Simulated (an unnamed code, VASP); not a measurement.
**AlN in two plane-wave programs**

Aim: how closely do two programs agree when they are given the same cell, functional and k mesh? The cell is generated by rule, not measured, and may not be a known phase. The structure shown is the end of the unnamed-code relaxation below.

Calculated with the unnamed code; plane waves, with VASP 6.6.1 beside it; LDA.

The structure was built from a prototype and need not be the compound's stable phase.

## (1) Starting point

The structure is tetragonal, space group I4/mmm (No. 139). The conventional cell has a = 2.878 Å, b = 2.878 Å, c = 3.970 Å, α = 90.00°, β = 90.00°, γ = 90.00°. Nearest to N lie 6 Al at 1.98 to 2.04 Å. Nearest to Al lie 6 N at 1.98 to 2.04 Å. Farther neighbours and most contacts between anions are not listed.

Structure file:

```
N Al
1.0
     2.87800    0.00000    0.00000
     0.00000    2.87800    0.00000
     0.00000    0.00000    3.96976
N Al
2 2
Direct
  0.00000 0.00000 0.00000
  0.50000 0.50000 0.50000
  0.50000 0.50000 0.00000
  0.00000 0.00000 0.50000
```

## (2) the unnamed code: relaxation, LDA

The unnamed code runs on its default PAW (the set named soft_2) files.

This run makes the geometry at which the two programs are then compared.

input.yaml

```yaml
crystal:
  lattice:
    - [2.878, 0.0, 0.0]
    - [0.0, 2.878, 0.0]
    - [0.0, 0.0, 4.0699253572]
  atoms:
    - { symbol: "N", position: [0.0, 0.0, 0.0] }
    - { symbol: Al, position: [0.5, 0.5, 0.0] }
    - { symbol: "N", position: [0.5, 0.5, 0.5] }
    - { symbol: Al, position: [0.0, 0.0, 0.5] }
kpoints:
  mp_grid: { grid: [8, 8, 6] }
scf:
  occupations: { method: fixed }
  max_iter: 120
hamiltonian:
  xc: lda
output: {}
relax:
  f_tol: 0.01
  max_steps: 40
  cell: { fix: [a, b, angles] }
```

Command:

```console
$ dft run input.yaml --threads 4 --pin off --max-ram 10240MiB --backend cpu --events-out ev --progress --plain --runs-dir out
```

Numbers of over 12 decimals in the logs are rounded to 6 here.

Log:

```text
Engine: dft, x86_64-unknown-linux-gnu
Pseudopotentials: kind: paw
Pseudopotential: N, paw, valence charge 5, recommended cutoff 420 eV (normal), N.paw
Pseudopotential: Al, paw, valence charge 3, recommended cutoff 420 eV (normal), Al.paw
Functional definition: SPW92
  exchange = slater_x
  correlation = pw_c
Crystal: 4 atoms, lattice volume = 33.711 Å³
Basis set: ecut = 420 eV, 673 PW (Γ)
Bands: 12, of which v1, the nominal top of the filled ones, is band 8 counted from 1 (7 counted from 0)
Symmetry: 32 space group operations
Space group: I4/mmm (ITA 139), of the structure as read, at distance tolerance 3.2e-5 Å
k-points: 60 of 384
Non-local potential: N, projectors of the file, l = 0: 2, l = 1: 2, l = 2: 1
Non-local potential: Al, projectors of the file, l = 0: 2, l = 1: 2, l = 2: 1
PAW form: soft (Blöchl's): semilocal exchange-correlation on the pseudo side does not see the compensation charge
PAW frozen core: N, regenerated for the run's functional, and the local potential with it (the file was generated under x = pbe(κ = 0.804, μ = 0.219515), c = pbe(β = 0.066725))
PAW frozen core: Al, regenerated for the run's functional, and the local potential with it (the file was generated under x = pbe(κ = 0.804, μ = 0.219515), c = pbe(β = 0.066725))
PAW one-centre angular grid: N, 110 points (default); XC on 64 Gauss nodes
PAW one-centre angular grid: Al, 110 points (default); XC on 64 Gauss nodes
Initial density: superposition of atomic densities (neutral atoms: chi_scale 0, normalization atom), corrected by the library's trained network
Initial wavefunctions: pseudopotential atomic-orbital guess
Functional: x = slater, c = lda
SCF iter   1: F=—  HF=-1779.283139 eV  |F-HF|=—  |Δ(HF+E_count)|=         —  Δρ=9.34e-3  dr2=3.01e-2  ethr=1.77e-3  ⟨swp⟩=5.1  Hψ=3940  notcnv=0  defer=71
preconditioner: auto → none  [insulator: Δε(μ)=4.152 eV  Ē_g=14.220 eV  n_scr=6 (ndim 8)  ℏωp=25.6 eV  f_vac=0.000  ε∞_Penn≈4.2]
SCF iter   2: F=—  HF=-1779.274400 eV  |F-HF|=—  |Δ(HF+E_count)|=   8.74e-3  Δρ=4.66e-3  dr2=3.49e-3  ethr=1.88e-4  ⟨swp⟩=2.5  Hψ=1627  notcnv=0  defer=115
SCF iter   3: F=—  HF=-1779.273241 eV  |F-HF|=—  |Δ(HF+E_count)|=   1.16e-3  Δρ=1.60e-3  dr2=3.23e-4  ethr=2.18e-5  ⟨swp⟩=2.0  Hψ=1201  notcnv=0  defer=112
SCF iter   4: F=—  HF=-1779.273090 eV  |F-HF|=—  |Δ(HF+E_count)|=   1.51e-4  Δρ=1.71e-4  dr2=3.70e-6  ethr=2.02e-6  ⟨swp⟩=2.9  Hψ=1194  notcnv=0  defer=100
SCF iter   5: F=—  HF=-1779.273090 eV  |F-HF|=—  |Δ(HF+E_count)|=   7.83e-8  Δρ=7.48e-6  dr2=4.77e-9  ethr=2.31e-8  ⟨swp⟩=2.0  Hψ=1188  notcnv=0  defer=27
SCF iter   6: F=-1779.273090 eV  HF=-1779.273090 eV  |F-HF|=6.59e-12  |Δ(HF+E_count)|=   4.10e-9  Δρ=5.49e-7  dr2=3.21e-11  ethr=2.98e-11  ⟨swp⟩=2.0  Hψ=2164  notcnv=0
SCF 1 converged in 6 iterations: F = -1779.273090 eV  dr2 = 3.21e-11
  greatest PAW one-centre occupation: 0.777 electrons in one spin orbital (limit 2), on the N atom at site 2 (counted from 0), in its partial waves of l = 0
relax step   1: F+E_penalty+E_count = -1779.27308988 eV  Δ(F+E_penalty+E_count) = +0.000e0 eV  max|allowed force component| = 7.198e-30 eV/Å  Δτ_max = 0.0000 Å  P = -11.144 GPa  Ω = 33.711 Å³  fix = [a, b, alpha, beta, gamma]  reactions: a -11.146, b -11.146 GPa  (6 SCF iters, dr2 threshold 1.00e-7 eV, accepted)
[...]
relax step   4: F+E_penalty+E_count = -1779.30641205 eV  Δ(F+E_penalty+E_count) = +1.436e-5 eV  max|allowed force component| = 1.159e-30 eV/Å  Δτ_max = 0.0000 Å  P = -4.739 GPa  Ω = 32.897 Å³  energy of the carried Pulay correction = +3.682e-3 eV  fix = [a, b, alpha, beta, gamma]  reactions: a -7.111, b -7.111 GPa  (4 SCF iters, dr2 threshold 4.00e-7 eV, accepted)
[...]
relax step   5: F+E_penalty+E_count = -1779.30351306 eV  Δ(F+E_penalty+E_count) = +2.899e-3 eV  max|allowed force component| = 3.377e-30 eV/Å  Δτ_max = 0.0000 Å  P = -4.886 GPa  Ω = 32.897 Å³  fix = [a, b, alpha, beta, gamma]  reactions: a -7.201, b -7.201 GPa  stress off target by 2.56e-1 GPa on what of the cell is left free  SCF on the basis re-selected at this cell (its energy is not comparable with the rows above)  (5 SCF iters)
[...]
relax step   6: F+E_penalty+E_count = -1779.30360224 eV  Δ(F+E_penalty+E_count) = -8.918e-5 eV  max|allowed force component| = 3.112e-31 eV/Å  Δτ_max = 0.0000 Å  P = -4.747 GPa  Ω = 32.881 Å³  energy of the carried Pulay correction = +7.629e-5 eV  fix = [a, b, alpha, beta, gamma]  reactions: a -7.118, b -7.118 GPa  (3 SCF iters, dr2 threshold 1.63e-7 eV, accepted)
[...]
relax step   7: F+E_penalty+E_count = -1779.30352552 eV  Δ(F+E_penalty+E_count) = +7.671e-5 eV  max|allowed force component| = 8.906e-31 eV/Å  Δτ_max = 0.0000 Å  P = -4.748 GPa  Ω = 32.881 Å³  fix = [a, b, alpha, beta, gamma]  reactions: a -7.119, b -7.119 GPa  stress off target by 6.51e-3 GPa on what of the cell is left free  SCF on the basis re-selected at this cell (its energy is not comparable with the rows above)  (4 SCF iters)
basis re-selected at this cell: Δ(F+E_penalty+E_count) = +7.671e-5 eV, ΔP = -0.001 GPa vs the last step (what re-selecting the basis moved, of the pressure what is left beyond the Pulay correction that the steps carried, after the strain that the cell walked since its last selection, with what the two solves' SCF thresholds leave and, on support functions, any second-order correction that the steps lacked; it is no m [...]
SCF converged after 4 iterations
Free energy (F): -1779.303526 eV
Harris-Foulkes:  -1779.303526 eV  (|F-HF|=1.25e-11)
Internal energy: -1779.303526 eV  (E = F + TS)
E sigma→0 (E₀):  -1779.303526 eV
Fermi energy:    11.069318 eV
--- Per-component energies (eV) ---
  E_band       = 74.610424
  E_kinetic    = 325.429631
  E_local      = -339.289442  (includes V_loc(G=0)·N_el)
  E_nonlocal   = 112.485656
  E_hartree    = 122.046599
  E_xc         = -204.308401
  E_vxc        = -219.383608  (∫ρ·V_xc dr)
  E_paw        = -1123.324352  (= ΣΔE_a)
  E_vpaw       = -48.725214  (= ΣTr[D̂ρ^β])
  E_aug_tail   = 0.000183  (compensation charges beyond the density's cutoff)
  E_ewald      = -672.614921
  E_core_change = 0.271521  (= ΣΔE_core)
  E_smearing   = -0.000000  (= −TS)
  E_closure    = 0.000000  (closes the sum)
  Σ components = -1779.303526   (vs F -1779.303526, Δ=0.00e0)
--- Forces (eV/Å), atoms counted from 1 ---
  atom   1  N     -0.00000000     0.00000000     0.00000000
  atom   2  Al    -0.00000000     0.00000000     0.00000000
  atom   3  N     -0.00000000    -0.00000000     0.00000000
  atom   4  Al    -0.00000000     0.00000000     0.00000000
  max |Σ_I F_I| component: 6.78e-31 eV/Å
--- Stress (GPa, compression-positive) ---
       -7.118876      -0.000000      -0.000000
       -0.000000      -7.118876       0.000000
       -0.000000       0.000000      -0.006508
  P = ⅓ Tr σ = -4.7481 GPa (-47.481 kbar)
--- Relaxed structure (5 steps of the walk, 5 accepted, 2 SCFs on fresh bases) ---
  F+E_penalty+E_count = -1779.30352552 eV   max|allowed force component| = 8.906e-31 eV/Å   (the final SCF, on the basis selected at the relaxed cell)
  cell:  # Å, volume = 32.8810 Å³
    - [2.878, 0, 0]
    - [0, 2.878, 0]
    - [0, 0, 3.969756]
  atoms:
    - { symbol: N, position: [0, 0, 0] }
    - { symbol: Al, position: [0.5, 0.5, 0] }
    - { symbol: N, position: [0.5, 0.5, 0.5] }
    - { symbol: Al, position: [0, 0, 0.5] }
```

It took 1.3 s on 4 threads of Intel Xeon 6975P-C (Granite Rapids), shared host; peak memory 0.39 GiB.

The column dr2 measures how far the density is from self-consistency, as an energy; F and HF (Harris–Foulkes) agree once it is small.

## (3) VASP: single point, LDA

The same cell, functional (in two slightly different forms) and mesh now go to VASP, with its own data sets.

Lines of VASP's logs that name or quote its potential files are left out.

INCAR

```
SYSTEM = AlN
PREC = Accurate
ENCUT = 600
EDIFF = 1E-06
NELM = 120
ISMEAR = 0
SIGMA = 0.01
LREAL = .FALSE.
ALGO = Normal
GGA = CA
NBANDS = 14
LORBIT = 11
LWAVE = .FALSE.
LCHARG = .FALSE.
ISIF = 2
LASPH = .TRUE.
GGA_COMPAT = .FALSE.
EFERMI = MIDGAP
```

POSCAR

```
AlN
1.0
    2.8780000000      0.0000000000      0.0000000000
    0.0000000000      2.8780000000      0.0000000000
    0.0000000000      0.0000000000      3.9697556549
N Al
2 2
Direct
    0.0000000000      0.0000000000      0.0000000000
    0.5000000000      0.5000000000      0.5000000000
    0.5000000000      0.5000000000      0.0000000000
    0.0000000000      0.0000000000      0.5000000000
```

KPOINTS

```
Automatic mesh
0
Gamma
8 8 6
0 0 0
```

The projector-augmented-wave data sets are N and Al (LDA family, release 64).

Command:

```console
$ mpirun -np 1 vasp_std
```

Log:

```text
[banner, memory and clock lines left out]
running    1 mpi-ranks, on    1 nodes
 distrk:  each k-point on    1 cores,    1 groups
 distr:  one band on    1 cores,    1 groups

 POSCAR found type information on POSCAR N Al
 POSCAR found :  2 types and       4 ions
 LDA part: xc-table for (Slater(with rela. corr.)+CA(PZ))
 , standard interpolation
 POSCAR, INCAR and KPOINTS ok, starting setup
 FFT: planning ... GRIDC
 FFT: planning ... GRID_SOFT
 FFT: planning ... GRID
 WAVECAR not read
 entering main loop
       N       E                     dE             d eps       ncg     rms          rms(c)
DAV:   1     0.404302403956E+02    0.40430E+02   -0.82422E+03  1680   0.119E+03
DAV:   2    -0.333240099572E+02   -0.73754E+02   -0.67497E+02  2356   0.196E+02
DAV:   3    -0.362001266220E+02   -0.28761E+01   -0.28635E+01  2292   0.377E+01
DAV:   4    -0.362125421483E+02   -0.12416E-01   -0.12413E-01  1818   0.307E+00
DAV:   5    -0.362126276524E+02   -0.85504E-04   -0.85499E-04  2172   0.253E-01    0.109E+01
DAV:   6    -0.325287894396E+02    0.36838E+01   -0.94387E+00  1938   0.233E+01    0.381E+00
DAV:   7    -0.324835708192E+02    0.45219E-01   -0.56020E-01  2034   0.516E+00    0.252E+00
DAV:   8    -0.324457531496E+02    0.37818E-01   -0.57662E-02  1806   0.222E+00    0.382E-01
DAV:   9    -0.324430286344E+02    0.27245E-02   -0.79510E-03  2094   0.667E-01    0.204E-01
DAV:  10    -0.324430749727E+02   -0.46338E-04   -0.55018E-04  1968   0.172E-01    0.118E-01
DAV:  11    -0.324430335706E+02    0.41402E-04   -0.10235E-04  1992   0.801E-02    0.217E-02
DAV:  12    -0.324430333863E+02    0.18430E-06   -0.18497E-06  1936   0.115E-02
   1 F= -.32443033E+02 E0= -.32443033E+02  d E =0.000000E+00
```

Parts of OUTCAR (step 3):

```text
ion  position               nearest neighbor table
   1  0.000  0.000  0.000-   4 1.98   4 1.98   3 2.04   3 2.04   3 2.04   3 2.04
   2  0.500  0.500  0.500-   3 1.98   3 1.98   4 2.04   4 2.04   4 2.04   4 2.04
   3  0.500  0.500  0.000-   2 1.98   2 1.98   1 2.04   1 2.04   1 2.04   1 2.04   4 2.84   4 2.84
                             4 2.84   4 2.84   4 2.84   4 2.84   4 2.84   4 2.84
   4  0.000  0.000  0.500-   1 1.98   1 1.98   2 2.04   2 2.04   2 2.04   2 2.04   3 2.84   3 2.84
                             3 2.84   3 2.84   3 2.84   3 2.84   3 2.84   3 2.84

  LATTYP: Found a simple tetragonal cell.
 ALAT       =     2.8780000000
 C/A-ratio  =     1.3793452588

 Subroutine GETGRP returns: Found 16 space group operations
 (whereof 16 operations were pure point group operations)

The static configuration has the point symmetry D_4h.

 Found     60 irreducible k-points:

   k-points           NKPTS =     60   k-points in BZ     NKDIM =     60   number of bands    NBANDS=     14

   dimension x,y,z NGX =    24 NGY =   24 NGZ =   32
   dimension x,y,z NGXF=    48 NGYF=   48 NGZF=   64

   ENCUT  =  600.0 eV  44.10 Ry    6.64 a.u.   5.75  5.75  7.93*2*pi/ulx,y,z

   NELECT =      16.0000    total number of electrons

 k-points in reciprocal lattice and weights: Automatic mesh
   0.00000000  0.00000000  0.00000000       0.003
   0.12500000  0.00000000  0.00000000       0.010
   0.25000000  0.00000000  0.00000000       0.010
   0.37500000  0.00000000  0.00000000       0.010
   0.50000000  0.00000000  0.00000000       0.005
   0.12500000  0.12500000  0.00000000       0.010
   0.25000000  0.12500000  0.00000000       0.021
   0.37500000  0.12500000  0.00000000       0.021
   0.50000000  0.12500000  0.00000000       0.010
[...]
0.50000000  0.37500000  0.50000000       0.010
   0.50000000  0.50000000  0.50000000       0.003

 average (electrostatic) potential at core
       1 -56.8225       2 -56.8225       3 -67.3671       4 -67.3671

 E-fermi :  11.9882

 k-point     1 :       0.0000    0.0000    0.0000
  band No.  band energies     occupation
    ...
      4       6.8251      2.00000
      5       6.8251      2.00000
      6       9.6503      2.00000
      7       9.8377      2.00000
      8       9.8377      2.00000
      9      14.1387      0.00000
     10      14.8039      0.00000
     11      15.6111      0.00000
     12      21.7123      0.00000
     13      21.7123      0.00000
    ...

 k-point     2 :       0.1250    0.0000    0.0000
  band No.  band energies     occupation
    ...
      4       5.8429      2.00000
      5       6.9588      2.00000
      6       8.9121      2.00000
      7       9.3341      2.00000
      8       9.7783      2.00000
      9      14.5826      0.00000
     10      16.0474      0.00000
     11      16.2698      0.00000
     12      20.7944      0.00000
     13      21.9890      0.00000
    ...

 k-point     3 :       0.2500    0.0000    0.0000
  band No.  band energies     occupation
    ...
      4       4.2851      2.00000
      5       7.0880      2.00000
      6       7.3421      2.00000
      7       8.4053      2.00000
      8       9.5694      2.00000
      9      15.3659      0.00000
     10      17.4112      0.00000
     11      18.7668      0.00000
     12      19.8220      0.00000
     13      22.0990      0.00000
    ...

  Total       -1.3827674     -1.3827674      0.1219220      0.0000000      0.0000000     -0.0000000
  in kB      -67.3774173    -67.3774173      5.9408324      0.0000000      0.0000000     -0.0000000
  external PRESSURE =     -42.9380007 kB  Pullay stress =       0.0000000 kB

  energy-cutoff  :      600.00
  volume of cell :       32.88
      direct lattice vectors                 reciprocal lattice vectors
     2.878000000  0.000000000  0.000000000     0.347463516  0.000000000  0.000000000
     0.000000000  2.878000000  0.000000000     0.000000000  0.347463516  0.000000000
     0.000000000  0.000000000  3.969755655     0.000000000  0.000000000  0.251904673

 POSITION                                       TOTAL-FORCE (eV/Angst)
 -----------------------------------------------------------------------------------
      0.00000      0.00000      0.00000         0.000000      0.000000      0.000000
      1.43900      1.43900      1.98488        -0.000000     -0.000000     -0.000000
      1.43900      1.43900      0.00000         0.000000      0.000000      0.000000
      0.00000      0.00000      1.98488         0.000000      0.000000      0.000000
 -----------------------------------------------------------------------------------
    total drift:                                0.000000      0.000000     -0.000000

  FREE ENERGIE OF THE ION-ELECTRON SYSTEM (eV)
  ---------------------------------------------------
  free  energy   TOTEN  =       -32.4430333863 eV

  energy  without entropy=      -32.4430333863  energy(sigma->0) =      -32.44303339

 total charge
# of ion       s       p       d       tot
------------------------------------------
    1        1.203   2.628   0.000   3.832
    2        1.203   2.628   0.000   3.832
    3        0.325   0.419   0.000   0.744
    4        0.325   0.419   0.000   0.744
--------------------------------------------------
tot          3.056   6.095   0.000   9.151

[... 3 further parts left out ...]
```

The run ends at a pressure of -4.29 GPa.

## (4) Side by side

Known differences besides the potentials themselves: the two LDA forms differ slightly; fixed occupations in the unnamed code, narrow Gaussian smearing in VASP; the cutoff is 420 eV in the unnamed code and 600 eV in VASP; VASP's log shows a relativistic correction to its local exchange, the unnamed code's none; the unnamed code's pressure holds a Pulay correction, VASP's none. Total energies have different zeros and are not compared.

Both answers:

| quantity | unnamed code | VASP | difference |
| --- | --- | --- | --- |
| pressure (GPa) | -4.75 | -4.29 | -0.45 |
| gap on the k mesh (eV) | 4.315 | 4.301 | +0.014 |

A gap on the mesh is an upper bound, since the band edges may lie between its points.

## (5) What came out

- difference in gap on the k mesh (single point, LDA): 0.014 eV

**Reading.** The difference in gap on the k mesh is 0.014 eV (single point, LDA), within the 0.08 eV picked in this series as the mark of a large difference. How closely two codes agree says nothing of how well the functional describes the real material.

[Lines on the potential files, build, host, timing and source positions are cut from VASP's logs without a mark.]

[Logs are printed without paths, hosts, clocks, repeated set-up lines and the standing remarks that a program may print on its own settings, such as how far it seeks lower states.]

[Hosts, paths, dates, database ids (printed as entryN), source tags and the programs' standing remarks are cut or masked in the printed files.]

[VASP runs that did not converge can be left out without a line of their own.]
